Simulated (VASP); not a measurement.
Energy against volume of Mg2Sn (antifluorite). Calculation: revPBE GGA, VASP's PBE PAW potentials (set 64) (plane waves; VASP). Run with 520 eV cut-off, 8×8×8 Γ-centred mesh, first-order Methfessel-Paxton smearing of 0.10 eV, potentials Mg Sn_d.

```json
[
 {"V (Å³/atom)": "26.090", "E (eV/atom)": "-2.27072"},
 {"V (Å³/atom)": "26.897", "E (eV/atom)": "-2.27394"},
 {"V (Å³/atom)": "27.704", "E (eV/atom)": "-2.27121"},
 {"V (Å³/atom)": "28.511", "E (eV/atom)": "-2.26343"}
]
```

### Question
Fit these four points and predict the energy of the run at 25.283 Å³/atom.

### Answer
A cubic in V^(−2/3), the third-order Birch-Murnaghan form, passes through the four points with V0 = 26.91 Å³/atom and B0 = 39 GPa, and gives -2.2605 eV/atom there. The run gave -2.2605 eV/atom, -0.0 meV/atom from the fit; all five points give B0 = 39 GPa.

The compound is Mg2Sn in the antifluorite structure. It was relaxed first.
